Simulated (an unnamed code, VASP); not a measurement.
# SiO2 (1T-SiO2 monolayer): VASP beside the unnamed code

Aim: how closely do two programs agree when they are given the same cell, functional and k mesh? The cell is taken from a series of runs on this material, whose earlier steps may have relaxed, scaled, displaced or heated it; both programs get it as it stands.

Program: the unnamed code. Level of theory: plane waves, with VASP 6.6.1 beside it; PBE with D4. Results are calculated unless marked as measured.

### 1. The structure

The cell holds 3 atoms: 2 O and 1 Si. Cell: a = 2.686 Å, b = 2.686 Å, c = 19.835 Å, α = 90.0°, β = 90.0°, γ = 120.0°. Vacuum lies along c.

As a file:

```cif
data_structure
_symmetry_space_group_name_H-M 'P 1'
_symmetry_Int_Tables_number 1
_cell_length_a 2.6861
_cell_length_b 2.6861
_cell_length_c 19.8351
_cell_angle_alpha 90.000
_cell_angle_beta 90.000
_cell_angle_gamma 120.000
_cell_volume 123.94
loop_
_atom_site_label
_atom_site_type_symbol
_atom_site_fract_x
_atom_site_fract_y
_atom_site_fract_z
_atom_site_occupancy
O1 O 0.66667 0.33333 0.45374 1
O2 O 0.33333 0.66667 0.54626 1
Si3 Si 0.00000 0.00000 0.50000 1
```

### 2. VASP: single point, PBE with D4

A single point takes one fixed geometry, so differences don't come from the geometry; what else differs is listed under the comparison.

Lines of VASP's logs that name or quote its potential files are left out.

File INCAR:

```
SYSTEM = SiO2
PREC = Accurate
ENCUT = 520
EDIFF = 1E-06
NELM = 120
ISMEAR = -1
SIGMA = 0.05
LREAL = .FALSE.
ALGO = Normal
GGA = PE
IVDW = 13
NBANDS = 14
LORBIT = 11
LWAVE = .FALSE.
LCHARG = .FALSE.
ISIF = 2
LDIPOL = .TRUE.
IDIPOL = 3
DIPOL = 0.5 0.5 0.5
LVHAR = .TRUE.
LASPH = .TRUE.
GGA_COMPAT = .FALSE.
EFERMI = MIDGAP
NELMDL = -8
```

File POSCAR:

```
SiO2
1.0
    2.6861274031      0.0000000000      0.0000000000
   -1.3430637016      2.3262545689      0.0000000000
    0.0000000000      0.0000000000     19.8350693940
O Si
2 1
Direct
    0.6666666667      0.3333333333      0.4537417955
    0.3333333333      0.6666666667      0.5462582045
    0.0000000000      0.0000000000      0.5000000000
```

File KPOINTS:

```
Automatic mesh
0
Gamma
24 24 1
0 0 0
```

Potentials, in the order of the species: O and Si (PBE family, release 64).

Run with:

```console
$ mpirun -np 1 vasp_std
```

Numbers of over 12 decimals in the logs are rounded to 6 here.

Log:

```text
[banner, memory and clock lines left out]
running    1 mpi-ranks, on    1 nodes
 distrk:  each k-point on    1 cores,    1 groups
 distr:  one band on    1 cores,    1 groups

 POSCAR found type information on POSCAR O Si
 POSCAR found :  2 types and       3 ions
 LDA part: xc-table for (Slater+PW92), standard interpolation
 POSCAR, INCAR and KPOINTS ok, starting setup
 FFT: planning ... GRIDC
 FFT: planning ... GRID_SOFT
 FFT: planning ... GRID
 WAVECAR not read
 entering main loop
       N       E                     dE             d eps       ncg     rms          rms(c)
DAV:   1     0.144542443308E+03    0.14454E+03   -0.64896E+03  1748   0.884E+02
DAV:   2    -0.104795875421E+02   -0.15502E+03   -0.13617E+03  2816   0.217E+02
DAV:   3    -0.246803094453E+02   -0.14201E+02   -0.14072E+02  2320   0.823E+01
DAV:   4    -0.249049100915E+02   -0.22460E+00   -0.22434E+00  2170   0.118E+01
DAV:   5    -0.249087463861E+02   -0.38363E-02   -0.38354E-02  2296   0.147E+00
DAV:   6    -0.249088466721E+02   -0.10029E-03   -0.10028E-03  2242   0.233E-01
DAV:   7    -0.249088499429E+02   -0.32708E-05   -0.32707E-05  2314   0.388E-02
DAV:   8    -0.249088500623E+02   -0.11946E-06   -0.11944E-06  1910   0.710E-03    0.117E+01
DAV:   9    -0.227359085719E+02    0.21729E+01   -0.64526E+00  2194   0.210E+01    0.540E+00
DAV:  10    -0.227633306563E+02   -0.27422E-01   -0.56461E-01  2296   0.468E+00    0.204E+00
DAV:  11    -0.227604953993E+02    0.28353E-02   -0.24551E-02  2278   0.152E+00    0.796E-01
DAV:  12    -0.227597443606E+02    0.75104E-03   -0.83671E-03  2356   0.835E-01    0.158E-01
DAV:  13    -0.227595402509E+02    0.20411E-03   -0.81929E-04  2320   0.219E-01    0.655E-02
DAV:  14    -0.227594855369E+02    0.54714E-04   -0.30080E-04  2386   0.145E-01    0.273E-02
DAV:  15    -0.227596944181E+02   -0.20888E-03   -0.67549E-05  2218   0.553E-02    0.214E-02
DAV:  16    -0.227598201909E+02   -0.12577E-03   -0.85167E-05  2026   0.508E-02    0.778E-03
DAV:  17    -0.227599178279E+02   -0.97637E-04   -0.11182E-05  2104   0.209E-02    0.494E-03
DAV:  18    -0.227599975003E+02   -0.79672E-04   -0.19296E-06  1898   0.776E-03    0.215E-03
DAV:  19    -0.227600672163E+02   -0.69716E-04   -0.32568E-06  1906   0.844E-03    0.790E-04
DAV:  20    -0.227600785248E+02   -0.11309E-04   -0.49824E-07  1778   0.353E-03    0.750E-04
DAV:  21    -0.227600860583E+02   -0.75335E-05   -0.35900E-07  1754   0.238E-03    0.381E-04
DAV:  22    -0.227600896202E+02   -0.35619E-05   -0.80896E-08  1664   0.134E-03    0.247E-04
DAV:  23    -0.227600917645E+02   -0.21443E-05   -0.65645E-08  1562   0.991E-04    0.231E-04
DAV:  24    -0.227600921217E+02   -0.35720E-06   -0.11541E-08  1718   0.632E-04
   1 F= -.23245776E+02 E0= -.23245776E+02  d E =0.000000E+00
```

Parts of OUTCAR (step 2):

```text
ion  position               nearest neighbor table
   1  0.667  0.333  0.454-   3 1.80   3 1.80   3 1.80
   2  0.333  0.667  0.546-   3 1.80   3 1.80   3 1.80
   3  0.000  0.000  0.500-   1 1.80   2 1.80   1 1.80   2 1.80   1 1.80   2 1.80

  LATTYP: Found a hexagonal cell.
 ALAT       =     2.6861274031
 C/A-ratio  =     7.3842623291

 Subroutine GETGRP returns: Found 12 space group operations
 (whereof 12 operations were pure point group operations)

The static configuration has the point symmetry D_3d.

 Found     61 irreducible k-points:

   k-points           NKPTS =     61   k-points in BZ     NKDIM =     61   number of bands    NBANDS=     14

   dimension x,y,z NGX =    20 NGY =   20 NGZ =  150
   dimension x,y,z NGXF=    40 NGYF=   40 NGZF=  300

   ENCUT  =  520.0 eV  38.22 Ry    6.18 a.u.   4.99  4.99 36.88*2*pi/ulx,y,z

   NELECT =      16.0000    total number of electrons

 k-points in reciprocal lattice and weights: Automatic mesh
   0.00000000  0.00000000  0.00000000       0.002
   0.04166667  0.00000000  0.00000000       0.010
   0.08333333  0.00000000  0.00000000       0.010
   0.12500000  0.00000000  0.00000000       0.010
   0.16666667  0.00000000  0.00000000       0.010
   0.20833333  0.00000000  0.00000000       0.010
   0.25000000  0.00000000  0.00000000       0.010
   0.29166667  0.00000000  0.00000000       0.010
   0.33333333  0.00000000  0.00000000       0.010
[...]
0.33333333  0.29166667  0.00000000       0.021
   0.33333333  0.33333333  0.00000000       0.003

 dipolmoment           0.000000      0.000000      0.000000 electrons x Angstroem

 average (electrostatic) potential at core
       1 -79.6513       2 -79.6513       3 -94.2299

 E-fermi :  -2.6899

 k-point     1 :       0.0000    0.0000    0.0000
  band No.  band energies     occupation
    ...
      4      -7.9707      2.00000
      5      -7.9707      2.00000
      6      -6.8995      2.00000
      7      -6.8995      2.00000
      8      -6.6372      2.00000
      9       0.6707      0.00000
     10       2.4285      0.00000
     11       2.8164      0.00000
     12       2.8347      0.00000
     13       3.4779      0.00000
    ...

 k-point     2 :       0.0417    0.0000    0.0000
  band No.  band energies     occupation
    ...
      4      -8.1760      2.00000
      5      -8.0189      2.00000
      6      -7.0024      2.00000
      7      -6.8932      2.00000
      8      -6.5478      2.00000
      9       0.7860      0.00000
     10       2.5029      0.00000
     11       2.8825      0.00000
     12       2.8848      0.00000
     13       3.5232      0.00000
    ...

 k-point     3 :       0.0833    0.0000    0.0000
  band No.  band energies     occupation
    ...
      4      -8.6705      2.00000
      5      -8.1508      2.00000
      6      -7.2917      2.00000
      7      -6.8833      2.00000
      8      -6.3759      2.00000
      9       1.1013      0.00000
     10       2.6915      0.00000
     11       3.0246      0.00000
     12       3.1039      0.00000
     13       3.6567      0.00000
    ...

  DFT-D4 for vdW energy calculation

  Edisp (eV):   -0.48568

  Total       0.16040     0.16040    -0.02654    -0.00000     0.00000    -0.00000
  in kB       2.07346     2.07346    -0.34308    -0.00000     0.00000    -0.00000
  external pressure =        1.27 kB  Pullay stress =        0.00 kB

  energy-cutoff  :      520.00
  volume of cell :      123.94
      direct lattice vectors                 reciprocal lattice vectors
     2.686127403  0.000000000  0.000000000     0.372283161  0.214937783  0.000000000
    -1.343063702  2.326254569  0.000000000     0.000000000  0.429875566  0.000000000
     0.000000000  0.000000000 19.835069394     0.000000000  0.000000000  0.050415755

 POSITION                                       TOTAL-FORCE (eV/Angst)
 -----------------------------------------------------------------------------------
      1.34306      0.77542      9.00000        -0.000000      0.000000     -0.009831
     -0.00000      1.55084     10.83507         0.000000      0.000000      0.009831
      0.00000      0.00000      9.91753        -0.000000      0.000000      0.000000
 -----------------------------------------------------------------------------------
    total drift:                               -0.000000      0.000000     -0.000000

  FREE ENERGIE OF THE ION-ELECTRON SYSTEM (eV)
  ---------------------------------------------------
  free  energy   TOTEN  =       -23.2457762972 eV

  energy  without entropy=      -23.2457762972  energy(sigma->0) =      -23.24577630

 vacuum level on the upper side and lower side of the slab         2.963         2.963

 total charge
# of ion       s       p       d       tot
------------------------------------------
    1        1.565   3.605   0.000   5.170
    2        1.565   3.605   0.000   5.170
    3        0.603   0.873   0.000   1.476
--------------------------------------------------
tot          3.733   8.082   0.000  11.816

[... 3 further parts left out ...]
```

### 3. The unnamed code: single point, PBE with D4

The unnamed code runs on its default PAW (the set named soft_2) files.

The same cell, functional, mesh and smearing now go to the unnamed code, which takes its cutoff from its data sets.

File input.yaml:

```yaml
crystal:
  lattice:
    - [2.6861274031, 0.0, 0.0]
    - [-1.3430637016, 2.3262545689, 0.0]
    - [0.0, 0.0, 19.835069394]
  atoms:
    - { symbol: O, position: [0.6666666667, 0.3333333333, 0.4537417955] }
    - { symbol: Si, position: [0.0, 0.0, 0.5] }
    - { symbol: O, position: [0.3333333333, 0.6666666667, 0.5462582045] }
kpoints:
  mp_grid: { grid: [24, 24, 1] }
  band_path:
    path: [[0, 0, 0], [0.5, 0, 0], [0.33333333, 0.33333333, 0], [0, 0, 0]]
    npoints: 16
hamiltonian:
  xc: pbe
  dispersion: d4
scf:
  occupations: { method: fermi_dirac, width: 0.05 }
  convergence: { dr2_threshold: 1.0e-10 }
efield:
  axis: 3
  dipole_correction: true
  ramp_position: 0.97
  ramp_width: 0.06
  amplitude: 0
output:
  dos: { projected: true, e_range: [-6, 5] }
  bader: true
  write_potential: true
  write_density: true
  volumetric_format: npy
  elf: true
```

Run with:

```console
$ dft run input.yaml --threads 2 --pin off --max-ram 3072MiB --backend cpu --events-out ev --progress --plain --runs-dir out
```

Log:

```text
Engine: dft, x86_64-unknown-linux-gnu
Pseudopotentials: kind: paw
Pseudopotential: O, paw, valence charge 6, recommended cutoff 420 eV (normal), O.paw
Pseudopotential: Si, paw, valence charge 4, recommended cutoff 420 eV (normal), Si.paw
Functional definition: PBE
  parameter kappa = 0.804
  parameter beta = 0.066725
  exchange = pbe_x(kappa = kappa, mu = beta*pi^2/3)
  correlation = pbe_c(beta = beta)
Crystal: 3 atoms, lattice volume = 123.942 Å³
Basis set: ecut = 420 eV, 2485 PW (Γ)
Bands: 12, of which v1, the nominal top of the filled ones, is band 8 counted from 1 (7 counted from 0)
Symmetry: 6 space group operations
k-points: 61 of 576 (time reversal used)
Non-local potential: O, projectors of the file, l = 0: 2, l = 1: 2, l = 2: 1
Non-local potential: Si, projectors of the file, l = 0: 2, l = 1: 2, l = 2: 2
PAW form: soft (Blöchl's): semilocal exchange-correlation on the pseudo side does not see the compensation charge
PAW one-centre angular grid: O, 110 points (default); XC on 64 Gauss nodes
PAW one-centre angular grid: Si, 110 points (default); XC on 64 Gauss nodes
Initial density: superposition of atomic densities (neutral atoms: chi_scale 0, normalization atom), corrected by the library's trained network
Initial wavefunctions: pseudopotential atomic-orbital guess
Functional: x = pbe(κ = 0.804, μ = 0.219515), c = pbe(β = 0.066725)
SCF iter   1: F=—  HF=-1773.631792 eV  |F-HF|=—  |Δ(HF+E_count)|=         —  Δρ=1.80e-3  dr2=3.91e-3  ethr=1.77e-3  p=0.000 e·Å  D=8.90e-14 V/Å  ΔV_dip=-0.00 eV  dr2_dipole=9.30e-10  V_vac-E_F(+/−)=5.40/5.40 eV  ⟨swp⟩=11.4  Hψ=7630  notcnv=0
efield: sawtooth ramp at fractional position 0.9700 (set: `efield.ramp_position`, or a place that a band, a saddle search or an elastic batch's reference lends), width 0.0600; the density the first Hamiltonian is built on has a dipole p = 0.000 e·Å; the dipole correction subtracts the counter field D = 8.90e-14 V/Å, which shifts the + side's vacuum level by -0.00 eV against the − side's; the planar-averaged density in the ramp window peaks in size at 7.9e-6 e/Å³
preconditioner: auto → none  [insulator: Δε(μ)=6.738 eV  Ē_g=17.782 eV  σ=0.050 eV  W_gap=1.00  n_scr=12 (ndim 8)  ℏωp=13.3 eV  f_vac=0.754  D(μ)=0.00/eV (n_scr^D=0)  ε∞_Penn≈1.6]
SCF iter   2: F=—  HF=-1773.631464 eV  |F-HF|=—  |Δ(HF+E_count)|=   3.28e-4  Δρ=7.67e-4  dr2=2.79e-4  ethr=2.44e-5  p=0.000 e·Å  D=2.61e-5 V/Å  ΔV_dip=-0.00 eV  dr2_dipole=3.58e-9  V_vac-E_F(+/−)=5.52/5.52 eV  ⟨swp⟩=2.9  Hψ=2140  notcnv=0
SCF iter   3: F=—  HF=-1773.631783 eV  |F-HF|=—  |Δ(HF+E_count)|=   3.19e-4  Δρ=3.13e-4  dr2=5.62e-5  ethr=1.75e-6  p=-0.000 e·Å  D=-2.57e-5 V/Å  ΔV_dip=0.00 eV  dr2_dipole=3.68e-9  V_vac-E_F(+/−)=5.52/5.52 eV  ⟨swp⟩=2.8  Hψ=1473  notcnv=0
SCF iter   4: F=—  HF=-1773.632026 eV  |F-HF|=—  |Δ(HF+E_count)|=   2.44e-4  Δρ=1.05e-4  dr2=9.34e-6  ethr=3.51e-7  p=0.000 e·Å  D=6.08e-5 V/Å  ΔV_dip=-0.00 eV  dr2_dipole=2.23e-8  V_vac-E_F(+/−)=5.52/5.52 eV  ⟨swp⟩=3.9  Hψ=1955  notcnv=0
SCF iter   5: F=—  HF=-1773.632039 eV  |F-HF|=—  |Δ(HF+E_count)|=   1.25e-5  Δρ=1.78e-5  dr2=2.74e-7  ethr=5.84e-8  p=-0.000 e·Å  D=-4.91e-5 V/Å  ΔV_dip=0.00 eV  dr2_dipole=1.50e-8  V_vac-E_F(+/−)=5.52/5.52 eV  ⟨swp⟩=2.4  Hψ=1444  notcnv=0
SCF iter   6: F=—  HF=-1773.632038 eV  |F-HF|=—  |Δ(HF+E_count)|=   3.09e-8  Δρ=1.42e-5  dr2=3.09e-7  ethr=1.71e-9  p=0.000 e·Å  D=6.63e-5 V/Å  ΔV_dip=-0.00 eV  dr2_dipole=2.72e-8  V_vac-E_F(+/−)=5.52/5.52 eV  ⟨swp⟩=3.4  Hψ=1492  notcnv=0
SCF iter   7: F=—  HF=-1773.632038 eV  |F-HF|=—  |Δ(HF+E_count)|=   5.65e-9  Δρ=1.29e-6  dr2=9.93e-10  ethr=1.71e-9  p=-0.000 e·Å  D=-1.33e-7 V/Å  ΔV_dip=0.00 eV  dr2_dipole=3.47e-13  V_vac-E_F(+/−)=5.52/5.52 eV  ⟨swp⟩=2.8  Hψ=1208  notcnv=0
SCF iter   8: F=-1773.632038 eV  HF=-1773.632038 eV  |F-HF|=7.84e-11  |Δ(HF+E_count)|=  4.76e-10  Δρ=3.12e-7  dr2=3.75e-11  ethr=1.00e-12  p=-0.000 e·Å  D=-1.31e-7 V/Å  ΔV_dip=0.00 eV  dr2_dipole=7.45e-14  V_vac-E_F(+/−)=5.52/5.52 eV  ⟨swp⟩=8.9  Hψ=3915  notcnv=0
SCF 1 converged in 8 iterations: F = -1773.632038 eV  dr2 = 3.75e-11
  greatest PAW one-centre occupation: 0.866 electrons in one spin orbital (limit 2), on the O atom at site 2 (counted from 0), in its partial waves of l = 0
NSCF: frozen V_eff on 49 k-points
efield: sawtooth ramp at fractional position 0.9700 (kept from the solve that this one continues, or follows in the run), width 0.0600; the density the first Hamiltonian is built on has a dipole p = -0.000 e·Å; the dipole correction subtracts the counter field D = -1.31e-7 V/Å, which shifts the + side's vacuum level by +0.00 eV against the − side's; the planar-averaged density in the ramp window peaks in size at 5.7e-6 e/Å³
WARN: The output density's exchange-correlation potential varies sharply where the density is thin. Do not read a vacuum level from v_tot or v_xc, or from such a field of the output density. On a cell that repeats whose density bears no net charge and no dipole along the vacuum's axis use v_es (v_loc + v_h of the components); under efield.dipole_correction with no amplitude use v_es + v_field, which holds any externa [...]
SCF converged after 8 iterations
Free energy (F): -1773.632038 eV
Harris-Foulkes:  -1773.632038 eV  (|F-HF|=7.84e-11)
Internal energy: -1773.632038 eV  (E = F + TS)
E sigma→0 (E₀):  -1773.632038 eV
Fermi energy:    -2.122333 eV
Dipole field:    D = 0.000000 V/Å  (p = 0.000000 e·Å, saw-weighted, corrected)
Work function:   Φ+ = 5.5226 eV   Φ− = 5.5224 eV
Levels:          The Fermi level and band energies are counted from a zero that moves with the ramp; work functions are not
--- Per-component energies (eV) ---
  E_band       = -200.283088
  E_kinetic    = 404.624706
  E_local      = -9305.896106  (includes V_loc(G=0)·N_el)
  E_nonlocal   = 117.946443
  E_hartree    = 4448.871042
  E_xc         = -205.887896
  E_vxc        = -239.551551  (∫ρ·V_xc dr)
  E_paw        = -829.871554  (= ΣΔE_a)
  E_vpaw       = -75.153719  (= ΣTr[D̂ρ^β])
  E_aug_tail   = 0.005060  (compensation charges beyond the density's cutoff)
  E_efield     = 0.000000  (sawtooth field / dipole correction)
  E_vefield    = 0.000000  (∫n·V_field dr)
  E_ewald      = 3597.061799
  E_disp       = -0.485532  (pairwise vdW)
  E_smearing   = -0.000000  (= −TS)
  E_closure    = -0.000000  (closes the sum)
  Σ components = -1773.632038   (vs F -1773.632038, Δ=0.00e0)
--- Band table (eV; the first three rows and the last of 61) ---
  k-point 0: bands = [... 4 lower, -7.4930, -6.4267, -6.4267, -6.1730, 1.1505, 2.8837, 3.2039, 3.2537]
  k-point 1: bands = [... 4 lower, -7.5410, -6.5290, -6.4204, -6.0842, 1.2651, 2.9537, 3.2524, 3.3262]
  k-point 2: bands = [... 4 lower, -7.6723, -6.8169, -6.4106, -5.9142, 1.5789, 3.1315, 3.3964, 3.5554]
  k-point 60: bands = [... 4 lower, -11.1143, -9.5062, -6.2043, -6.2043, 5.1260, 8.4655, 8.4655, 8.4693]
--- Bader charges: 3 sites ---
  site symbol  charge [e]  shift [e]
     0      O     -1.6193     0.0059
     1     Si      3.2387     0.0117
     2      O     -1.6193     0.0059
  estimated error of the sums over rays = 5.3e-4 e
```

Elapsed: 18 s, on 2 threads of Intel Xeon 6975P-C (Granite Rapids), shared host.

### 4. Side by side

Known differences besides the potentials themselves: the cutoff is 420 eV in the unnamed code and 520 eV in VASP. Total energies have different zeros and are not compared.

Both answers:

```tsv
quantity	unnamed code	VASP	difference
gap on the k mesh (eV)	6.747	6.721	+0.026
```

A gap on the mesh is an upper bound, since the band edges may lie between its points. Where the cell holds vacuum, a pressure given here is an average over it and none of the material.

### 5. Results

- difference in gap on the k mesh (single point, PBE with D4): 0.026 eV

**Reading.** The difference in gap on the k mesh is 0.026 eV (single point, PBE with D4), within the 0.08 eV picked in this series as the mark of a large difference. How closely two codes agree says nothing of how well the functional describes the real material.

[Lines on the potential files, build, host, timing and source positions are cut from VASP's logs without a mark.]

[Logs are printed without paths, hosts, clocks, repeated set-up lines and the standing remarks that a program may print on its own settings, such as how far it seeks lower states.]

[Hosts, paths, dates, database ids (printed as entryN), source tags and the programs' standing remarks are cut or masked in the printed files.]

[VASP runs that did not converge can be left out without a line of their own.]
